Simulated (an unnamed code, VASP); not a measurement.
## TiTeS: VASP beside the unnamed code

Aim: how closely do two programs agree when they are given the same cell, functional and k mesh? The cell is taken from a series of runs on this material, whose earlier steps may have relaxed, scaled, displaced or heated it; both programs get it as it stands.

Calculated with the unnamed code; plane waves, with VASP 6.6.1 beside it; PBEsol.

**1. Starting point**

The cell holds 3 atoms: 1 Ti, 1 S and 1 Te. Cell: a = 3.415 Å, b = 3.415 Å, c = 30.000 Å, α = 90.0°, β = 90.0°, γ = 120.0°. Vacuum lies along c.

Coordinates:

```xyz
3
Lattice="3.4150 0.0000 0.0000 -1.7075 2.9575 0.0000 0.0000 0.0000 30.0000" Properties=species:S:1:pos:R:3
Ti    0.0000    0.0000   10.1776
S     0.0000    1.9716   11.4767
Te    1.7075    0.9858    8.2457
```

**2. VASP: zone-centre phonons, PBEsol**

Second derivatives magnify differences that forces hide, and they need a tight electronic threshold.

Lines of VASP's logs that name or quote its potential files are left out.

File INCAR:

```
SYSTEM = TiTeS
PREC = Accurate
ENCUT = 500
EDIFF = 1E-08
NELM = 120
ISMEAR = 1
SIGMA = 0.2
LREAL = .FALSE.
ALGO = Normal
GGA = PS
NBANDS = 18
LASPH = .TRUE.
LORBIT = 11
LWAVE = .FALSE.
LCHARG = .FALSE.
ISIF = 2
IBRION = 8
GGA_COMPAT = .FALSE.
NELMDL = -8
KPAR = 2
```

File POSCAR:

```
TiTeS
1.0
    3.4149973708      0.0000000000      0.0000000000
   -1.7074986854      2.9574744770      0.0000000000
    0.0000000000      0.0000000000     30.0000000000
Ti S Te
1 1 1
Direct
    0.0000000000      0.0000000000      0.3392532922
    0.3333333333      0.6666666667      0.3825550802
    0.6666666667      0.3333333333      0.2748582945
```

File KPOINTS:

```
Automatic mesh
0
Gamma
15 15 1
0 0 0
```

PAW data sets: Ti_sv, S and Te (PBE family, release 64).

On the command line:

```
$ mpirun -np 2 vasp_std
```

Numbers of over 12 decimals in the logs are rounded to 6 here.

The log of the run:

```text
[banner, memory and clock lines left out]
running    2 mpi-ranks, on    1 nodes
 distrk:  each k-point on    1 cores,    2 groups
 distr:  one band on    1 cores,    1 groups

 POSCAR found type information on POSCAR TiS Te
 POSCAR found :  3 types and       3 ions
|                                                                             |
|               ----> ADVICE to this user running VASP <----                  |
|                                                                             |
|     You enforced a specific xc type in the INCAR file but a different       |
|     [... a line on the potential file left out ...]
|     I HOPE YOU KNOW WHAT YOU ARE DOING!                                     |
|                                                                             |

 LDA part: xc-table for (Slater+PW92), standard interpolation
 POSCAR, INCAR and KPOINTS ok, starting setup
 FFT: planning ... GRIDC
 FFT: planning ... GRID_SOFT
 FFT: planning ... GRID
 WAVECAR not read
 entering main loop
       N       E                     dE             d eps       ncg     rms          rms(c)
DAV:   1     0.164379612716E+03    0.16438E+03   -0.10438E+04  1188   0.972E+02
DAV:   2     0.160543890055E+01   -0.16277E+03   -0.15917E+03  1286   0.236E+02
DAV:   3    -0.206205558730E+02   -0.22226E+02   -0.22137E+02  1720   0.813E+01
DAV:   4    -0.216837298418E+02   -0.10632E+01   -0.10594E+01  1374   0.173E+01
DAV:   5    -0.217682936741E+02   -0.84564E-01   -0.84527E-01  1508   0.408E+00
DAV:   6    -0.217691427964E+02   -0.84912E-03   -0.84905E-03  1400   0.515E-01
DAV:   7    -0.217691744783E+02   -0.31682E-04   -0.31681E-04  1566   0.845E-02
DAV:   8    -0.217691747217E+02   -0.24343E-06   -0.24334E-06  1352   0.865E-03    0.145E+01
DAV:   9    -0.204310712492E+02    0.13381E+01   -0.24868E+01  1244   0.401E+01    0.101E+01
DAV:  10    -0.198194772977E+02    0.61159E+00   -0.20377E+01  1352   0.315E+01    0.627E+00
DAV:  11    -0.192881830512E+02    0.53129E+00   -0.29764E+00  1192   0.127E+01    0.214E+00
DAV:  12    -0.193026186039E+02   -0.14436E-01   -0.24378E-01  1248   0.341E+00    0.133E+00
DAV:  13    -0.192820903850E+02    0.20528E-01   -0.13128E-01  1166   0.288E+00    0.624E-01
DAV:  14    -0.192811471864E+02    0.94320E-03   -0.74169E-03  1158   0.682E-01    0.292E-01
[...]
DAV:  28    -0.192817014109E+02   -0.25759E-05   -0.61858E-08  1134   0.105E-03    0.112E-03
DAV:  29    -0.192817025349E+02   -0.11240E-05   -0.14166E-08  1060   0.537E-04    0.846E-04
DAV:  30    -0.192817035201E+02   -0.98521E-06   -0.23255E-08  1064   0.811E-04    0.153E-04
DAV:  31    -0.192817037588E+02   -0.23873E-06   -0.24606E-09   944   0.248E-04    0.221E-04
DAV:  32    -0.192817038545E+02   -0.95673E-07   -0.55330E-10   778   0.219E-04    0.433E-05
DAV:  33    -0.192817039199E+02   -0.65388E-07   -0.26224E-10   832   0.993E-05    0.369E-05
DAV:  34    -0.192817039337E+02   -0.13802E-07    0.24675E-10   704   0.454E-05    0.142E-05
DAV:  35    -0.192817039406E+02   -0.68549E-08    0.27088E-10   688   0.290E-05
   1 F= -.19281704E+02 E0= -.19282680E+02  d E =0.292777E-02
 Linear response reoptimize wavefunctions to high precision
DAV:   1    -0.192817039425E+02   -0.19845E-08    0.30246E-10   786   0.202E-05
DAV:   2    -0.192817039426E+02   -0.25466E-10    0.30017E-10   594   0.723E-06
 Linear response DOF=           6
 Linear response progress:
  Degree of freedom:   1/  6
       N       E                     dE             d eps       ncg     rms          rms(c)
RMM:   1    -0.717478914189E+00   -0.71748E+00    0.11450E+01  4068   0.134E+02
RMM:   2    -0.678869871577E+00    0.38609E-01   -0.39745E-01  7201   0.517E+00    0.219E-01
[...]
RMM:   9    -0.759639825846E+00    0.22122E-04   -0.95085E-06  2436   0.126E-02    0.180E-03
RMM:  10    -0.759688988741E+00   -0.49163E-04   -0.46552E-06  2325   0.728E-03    0.117E-03
RMM:  11    -0.759679943472E+00    0.90453E-05   -0.20361E-06  2469   0.412E-03    0.165E-04
RMM:  12    -0.759680031710E+00   -0.88238E-07   -0.20251E-06  2531   0.246E-03    0.147E-04
RMM:  13    -0.759684852914E+00   -0.48212E-05   -0.16104E-06  2281   0.171E-03    0.142E-04
RMM:  14    -0.759685075971E+00   -0.22306E-06   -0.16007E-06  2311   0.123E-03    0.624E-05
RMM:  15    -0.759685557477E+00   -0.48151E-06   -0.11234E-06  2290   0.944E-04    0.356E-05
RMM:  16    -0.759685728392E+00   -0.17092E-06   -0.10046E-06  2497   0.704E-04    0.267E-05
RMM:  17    -0.759685961007E+00   -0.23261E-06   -0.57109E-07  2321   0.589E-04    0.264E-05
RMM:  18    -0.759686067983E+00   -0.10698E-06    0.24076E-06  2566   0.478E-04    0.223E-05
RMM:  19    -0.759686089446E+00   -0.21463E-07    0.33661E-06  2515   0.412E-04    0.208E-05
RMM:  20    -0.759686127435E+00   -0.37989E-07    0.33146E-06  2229   0.409E-04    0.785E-06
RMM:  21    -0.759686110784E+00    0.16651E-07    0.31985E-06  2277   0.346E-04    0.713E-06
RMM:  22    -0.759686091156E+00    0.19629E-07    0.31042E-06  2311   0.311E-04    0.128E-05
RMM:  23    -0.759686128225E+00   -0.37069E-07    0.29599E-06  2229   0.292E-04    0.112E-05
RMM:  24    -0.759686118291E+00    0.99333E-08    0.28154E-06  2179   0.274E-04    0.684E-06
RMM:  25    -0.759686126100E+00   -0.78090E-08    0.26798E-06  2445   0.248E-04    0.960E-06
[...]
RMM:  11    -0.100027339985E+00    0.17469E-06   -0.21775E-06 10982   0.783E-04    0.761E-05
RMM:  12    -0.100027168582E+00    0.17140E-06   -0.65519E-07 11007   0.411E-04    0.521E-05
RMM:  13    -0.100027144000E+00    0.24582E-07   -0.89040E-07 10836   0.236E-04    0.151E-05
RMM:  14    -0.100027162001E+00   -0.18001E-07   -0.27489E-07 10990   0.132E-04    0.879E-06
RMM:  15    -0.100027205974E+00   -0.43973E-07   -0.18904E-07 10851   0.767E-05    0.241E-06
RMM:  16    -0.100027220271E+00   -0.14297E-07   -0.39271E-08 11099   0.438E-05    0.146E-06
RMM:  17    -0.100027229869E+00   -0.95980E-08   -0.57070E-08 10794   0.257E-05    0.112E-06
 first order change of Fermi-energy   0.27199E-03
 force on displaced ion       2 direction 1 :  -6.060   0.000   0.002
 Linear response progress:
  Degree of freedom:   4/  6
       N       E                     dE             d eps       ncg     rms          rms(c)
RMM:   1    -0.165327438819E+00   -0.16533E+00   -0.13916E-01  2369   0.205E+00
RMM:   2    -0.148438313974E+00    0.16889E-01   -0.12163E-02  1983   0.586E-01    0.204E-01
RMM:   3    -0.148789659812E+00   -0.35135E-03   -0.21161E-03  1769   0.336E-01    0.173E-01
RMM:   4    -0.148615431102E+00    0.17423E-03   -0.69374E-04  1835   0.239E-01    0.772E-02
RMM:   5    -0.148755674945E+00   -0.14024E-03   -0.27489E-04  1971   0.102E-01    0.340E-02
RMM:   6    -0.148777753286E+00   -0.22078E-04   -0.11038E-04  2199   0.583E-02    0.177E-02
RMM:   7    -0.148745006333E+00    0.32747E-04   -0.25289E-05  2335   0.286E-02    0.773E-03
RMM:   8    -0.148738582544E+00    0.64238E-05   -0.68278E-06  2312   0.142E-02    0.233E-03
RMM:   9    -0.148743194367E+00   -0.46118E-05   -0.25242E-06  2487   0.669E-03    0.171E-03
RMM:  10    -0.148744753749E+00   -0.15594E-05    0.35055E-06  2404   0.342E-03    0.582E-04
RMM:  11    -0.148742185893E+00    0.25679E-05    0.23419E-06  2298   0.186E-03    0.157E-04
RMM:  12    -0.148741242913E+00    0.94298E-06   -0.23148E-06  2468   0.956E-04    0.101E-04
RMM:  13    -0.148740786186E+00    0.45673E-06   -0.84403E-08  2344   0.541E-04    0.623E-05
RMM:  14    -0.148740337567E+00    0.44862E-06    0.22084E-07  2199   0.415E-04    0.856E-05
RMM:  15    -0.148740268194E+00    0.69373E-07    0.55648E-07  2467   0.210E-04    0.277E-05
RMM:  16    -0.148740055573E+00    0.21262E-06    0.59574E-08  2275   0.128E-04    0.134E-05
RMM:  17    -0.148740048503E+00    0.70706E-08    0.11291E-07  2382   0.810E-05    0.978E-06
RMM:  18    -0.148740067332E+00   -0.18829E-07    0.89028E-08  2270   0.581E-05    0.878E-06
RMM:  19    -0.148740064320E+00    0.30117E-08    0.12562E-07  2323   0.364E-05    0.413E-06
RMM:  20    -0.148740067824E+00   -0.35037E-08    0.42837E-08  2478   0.204E-05    0.385E-06
 first order change of Fermi-energy  -0.10056E+01
 force on displaced ion       2 direction 3 :   0.000  -0.000  -9.812
 Linear response progress:
  Degree of freedom:   5/  6
       N       E                     dE             d eps       ncg     rms          rms(c)
RMM:   1    -0.381055382286E-01   -0.38106E-01   -0.15829E-02  9664   0.899E-01
RMM:   2    -0.359342955045E-01    0.21712E-02   -0.32949E-03  8376   0.285E-01    0.650E-02
RMM:   3    -0.360661782177E-01   -0.13188E-03   -0.67916E-04  9399   0.105E-01    0.337E-02
RMM:   4    -0.361166300494E-01   -0.50452E-04   -0.12172E-04 10048   0.420E-02    0.245E-02
RMM:   5    -0.361936086457E-01   -0.76979E-04   -0.28125E-05  9054   0.261E-02    0.255E-03
RMM:   6    -0.361867405033E-01    0.68681E-05   -0.92386E-06  9912   0.116E-02    0.172E-03
RMM:   7    -0.361849352573E-01    0.18052E-05   -0.22565E-06  9732   0.582E-03    0.123E-03
RMM:   8    -0.361835686309E-01    0.13666E-05   -0.75069E-08  9994   0.290E-03    0.414E-04
RMM:   9    -0.361833898197E-01    0.17881E-06   -0.72171E-07 10751   0.142E-03    0.179E-04
RMM:  10    -0.361834484229E-01   -0.58603E-07    0.39199E-07 10900   0.664E-04    0.762E-05
RMM:  11    -0.361835578712E-01   -0.10945E-06   -0.29471E-08 10831   0.353E-04    0.308E-05
RMM:  12    -0.361835827834E-01   -0.24912E-07    0.25654E-07 10946   0.188E-04    0.138E-05
RMM:  13    -0.361836050102E-01   -0.22227E-07   -0.52883E-09 11002   0.104E-04    0.398E-06
RMM:  14    -0.361836111140E-01   -0.61038E-08    0.79697E-08 10994   0.564E-05    0.132E-06
 first order change of Fermi-energy   0.29473E-03
 force on displaced ion       3 direction 1 :  -2.728   0.001  -0.001
 Linear response progress:
  Degree of freedom:   6/  6
       N       E                     dE             d eps       ncg     rms          rms(c)
RMM:   1    -0.919969672470E-01   -0.91997E-01    0.23148E-02  2263   0.127E+00
RMM:   2    -0.897811557327E-01    0.22158E-02   -0.51527E-03  2018   0.357E-01    0.119E-01
RMM:   3    -0.899161190915E-01   -0.13496E-03   -0.10031E-03  1944   0.199E-01    0.106E-01
RMM:   4    -0.898850113818E-01    0.31108E-04   -0.35687E-04  2004   0.139E-01    0.626E-02
RMM:   5    -0.899088367602E-01   -0.23825E-04   -0.11607E-04  2093   0.660E-02    0.434E-02
RMM:   6    -0.899572325604E-01   -0.48396E-04   -0.55665E-05  2062   0.539E-02    0.136E-02
RMM:   7    -0.899569059651E-01    0.32660E-06   -0.21831E-05  2350   0.257E-02    0.781E-03
RMM:   8    -0.899583984296E-01   -0.14925E-05   -0.76316E-06  2320   0.145E-02    0.228E-03
RMM:   9    -0.899594426056E-01   -0.10442E-05   -0.61752E-06  2460   0.616E-03    0.250E-03
RMM:  10    -0.899581345262E-01    0.13081E-05   -0.39962E-06  2431   0.317E-03    0.414E-03
RMM:  11    -0.899613442111E-01   -0.32097E-05   -0.20486E-06  2193   0.266E-03    0.147E-03
RMM:  12    -0.899635073099E-01   -0.21631E-05   -0.11484E-06  2204   0.184E-03    0.319E-04
RMM:  13    -0.899642301292E-01   -0.72282E-06   -0.90906E-07  2377   0.727E-04    0.331E-04
RMM:  14    -0.899647482609E-01   -0.51813E-06   -0.60762E-07  2324   0.403E-04    0.171E-04
RMM:  15    -0.899648980731E-01   -0.14981E-06   -0.84992E-07  2313   0.279E-04    0.757E-05
RMM:  16    -0.899650662906E-01   -0.16822E-06   -0.46072E-07  2269   0.196E-04    0.654E-05
RMM:  17    -0.899652580715E-01   -0.19178E-06   -0.43053E-07  2243   0.130E-04    0.184E-05
RMM:  18    -0.899652590939E-01   -0.10224E-08   -0.26974E-07  2322   0.803E-05    0.148E-05
RMM:  19    -0.899652541136E-01    0.49803E-08   -0.16629E-07  2317   0.536E-05    0.195E-05
RMM:  20    -0.899652551508E-01   -0.10372E-08   -0.73849E-08  2376   0.333E-05    0.114E-05
 first order change of Fermi-energy  -0.92373E+00
 force on displaced ion       3 direction 3 :  -0.000   0.000  -9.061
 Linear response finished
```

OUTCAR, selected parts (step 2):

```text
ion  position               nearest neighbor table
   1  0.000  0.000  0.339-   2 2.36   2 2.36   2 2.36   3 2.76   3 2.76   3 2.76
   2  0.333  0.667  0.383-   1 2.36   1 2.36   1 2.36
   3  0.667  0.333  0.275-   1 2.76   1 2.76   1 2.76

  LATTYP: Found a hexagonal cell.
 ALAT       =     3.4149973708
 C/A-ratio  =     8.7847798234

 Subroutine GETGRP returns: Found  6 space group operations
 (whereof  6 operations were pure point group operations)

The static configuration has the point symmetry C_3v.

 Found     27 irreducible k-points:

   k-points           NKPTS =     27   k-points in BZ     NKDIM =     27   number of bands    NBANDS=     18

   dimension x,y,z NGX =    28 NGY =   28 NGZ =  224
   dimension x,y,z NGXF=    56 NGYF=   56 NGZF=  448

   ENCUT  =  500.0 eV  36.75 Ry    6.06 a.u.   6.23  6.23 54.70*2*pi/ulx,y,z

   NELECT =      24.0000    total number of electrons

 k-points in reciprocal lattice and weights: Automatic mesh
   0.00000000  0.00000000  0.00000000       0.004
   0.06666667  0.00000000  0.00000000       0.027
   0.13333333 -0.00000000  0.00000000       0.027
   0.20000000  0.00000000  0.00000000       0.027
   0.26666667 -0.00000000  0.00000000       0.027
   0.33333333  0.00000000  0.00000000       0.027
   0.40000000  0.00000000  0.00000000       0.027
   0.46666667  0.00000000  0.00000000       0.027
   0.06666667  0.06666667  0.00000000       0.027
[...]
0.33333333  0.26666667  0.00000000       0.053
   0.33333333  0.33333333  0.00000000       0.009

 average (electrostatic) potential at core
       1 -83.5077       2 -93.9150       3 -96.4607

  Total        1.5740523      1.5740523      0.0522768      0.0000000      0.0000000     -0.0000000
  in kB        8.3233299      8.3233299      0.2764312      0.0000000      0.0000000     -0.0000000
  external PRESSURE =       5.6410303 kB  Pullay stress =       0.0000000 kB

  energy-cutoff  :      500.00
  volume of cell :      302.99
      direct lattice vectors                 reciprocal lattice vectors
     3.414997371  0.000000000  0.000000000     0.292825994  0.169063167  0.000000000
    -1.707498685  2.957474477  0.000000000     0.000000000  0.338126333  0.000000000
     0.000000000  0.000000000 30.000000000     0.000000000  0.000000000  0.033333333

 POSITION                                       TOTAL-FORCE (eV/Angst)
 -----------------------------------------------------------------------------------
      0.00000      0.00000     10.17760        -0.000000     -0.000000      0.003169
     -0.00000      1.97165     11.47665        -0.000000      0.000000      0.020520
      1.70750      0.98582      8.24575         0.000000     -0.000000     -0.023689
 -----------------------------------------------------------------------------------
    total drift:                                0.000000     -0.000000     -0.000045

 Eigenvectors and eigenvalues of the dynamical matrix
 ----------------------------------------------------

   1 f  =   11.913577 THz    74.855214 2PiTHz  397.394162 cm-1    49.270574 meV
             X         Y         Z           dx          dy          dz
      0.000000  0.000000 10.177599    -0.000000   -0.000000    0.757857
     -0.000000  1.971650 11.476652    -0.000000   -0.000000   -0.635982
      1.707499  0.985825  8.245749     0.000000    0.000000   -0.145534

   2 f  =    8.577102 THz    53.891524 2PiTHz  286.101343 cm-1    35.472030 meV
             X         Y         Z           dx          dy          dz
      0.000000  0.000000 10.177599     0.000001   -0.648786    0.000000
     -0.000000  1.971650 11.476652    -0.000001    0.760802    0.000000
      1.707499  0.985825  8.245749    -0.000000    0.016014   -0.000000

   3 f  =    8.577102 THz    53.891524 2PiTHz  286.101343 cm-1    35.472030 meV
             X         Y         Z           dx          dy          dz
      0.000000  0.000000 10.177599    -0.648786   -0.000001   -0.000000
     -0.000000  1.971650 11.476652     0.760802    0.000001    0.000000
      1.707499  0.985825  8.245749     0.016014    0.000000   -0.000000

   4 f  =    6.277364 THz    39.441839 2PiTHz  209.390313 cm-1    25.961078 meV
             X         Y         Z           dx          dy          dz
      0.000000  0.000000 10.177599    -0.000000   -0.000000   -0.441423
     -0.000000  1.971650 11.476652    -0.000000   -0.000000   -0.664098
      1.707499  0.985825  8.245749     0.000000    0.000000    0.603424

   5 f  =    3.678596 THz    23.113303 2PiTHz  122.704768 cm-1    15.213445 meV
             X         Y         Z           dx          dy          dz
      0.000000  0.000000 10.177599     0.000011   -0.590335    0.000000
     -0.000000  1.971650 11.476652     0.000009   -0.516473    0.000000
      1.707499  0.985825  8.245749    -0.000011    0.620290    0.000000

   6 f  =    3.678596 THz    23.113303 2PiTHz  122.704768 cm-1    15.213445 meV
             X         Y         Z           dx          dy          dz
      0.000000  0.000000 10.177599    -0.590335   -0.000011   -0.000000
     -0.000000  1.971650 11.476652    -0.516473   -0.000009   -0.000000
      1.707499  0.985825  8.245749     0.620290    0.000011   -0.000000

   7 f/i=    0.000692 THz     0.004350 2PiTHz    0.023092 cm-1     0.002863 meV
             X         Y         Z           dx          dy          dz
      0.000000  0.000000 10.177599     0.043954   -0.478173   -0.000000
     -0.000000  1.971650 11.476652     0.035971   -0.391333   -0.000000
      1.707499  0.985825  8.245749     0.071782   -0.780917   -0.000000

   8 f/i=    0.000692 THz     0.004350 2PiTHz    0.023092 cm-1     0.002863 meV
             X         Y         Z           dx          dy          dz
      0.000000  0.000000 10.177599    -0.478173   -0.043954    0.000000
     -0.000000  1.971650 11.476652    -0.391333   -0.035971    0.000000
      1.707499  0.985825  8.245749    -0.780917   -0.071782    0.000000

   9 f/i=    0.001214 THz     0.007627 2PiTHz    0.040488 cm-1     0.005020 meV
             X         Y         Z           dx          dy          dz
      0.000000  0.000000 10.177599    -0.000000    0.000000   -0.480416
     -0.000000  1.971650 11.476652    -0.000000    0.000000   -0.393067
      1.707499  0.985825  8.245749    -0.000000    0.000000   -0.784028

 ELASTIC MODULI CONTR FROM IONIC RELAXATION (kBar)
 Direction    XX          YY          ZZ          XY          YZ          ZX
 --------------------------------------------------------------------------------
 XX        -102.1996    -63.8187   -141.7312     -0.0000     46.0071      0.0000
 YY         -63.8187   -102.1996   -141.7312      0.0000    -46.0071     -0.0000
 ZZ        -141.7312   -141.7312   -283.4128      0.0000     -0.0000     -0.0000
 XY          -0.0000      0.0000      0.0000    -19.1905      0.0000     41.9502
 YZ          46.0071    -46.0071     -0.0000      0.0000   -130.3914     -0.0000
 ZX           0.0000     -0.0000     -0.0000     41.9502     -0.0000   -102.2811
 --------------------------------------------------------------------------------
```

This run has no spin polarisation, so a moment on Ti, if there is one, isn't seen. Energies printed during the response cycles are not total energies of the cell. The PAW data sets were made with PBE, which is usual practice but a small mismatch for other functionals.

[end of part 1 of 2]

[Lines on the potential files, build, host, timing and source positions are cut from VASP's logs without a mark.]

[Logs are printed without paths, hosts, clocks, repeated set-up lines and the standing remarks that a program may print on its own settings, such as how far it seeks lower states.]

[Hosts, paths, dates, database ids (printed as entryN), source tags and the programs' standing remarks are cut or masked in the printed files.]

[VASP runs that did not converge can be left out without a line of their own.]
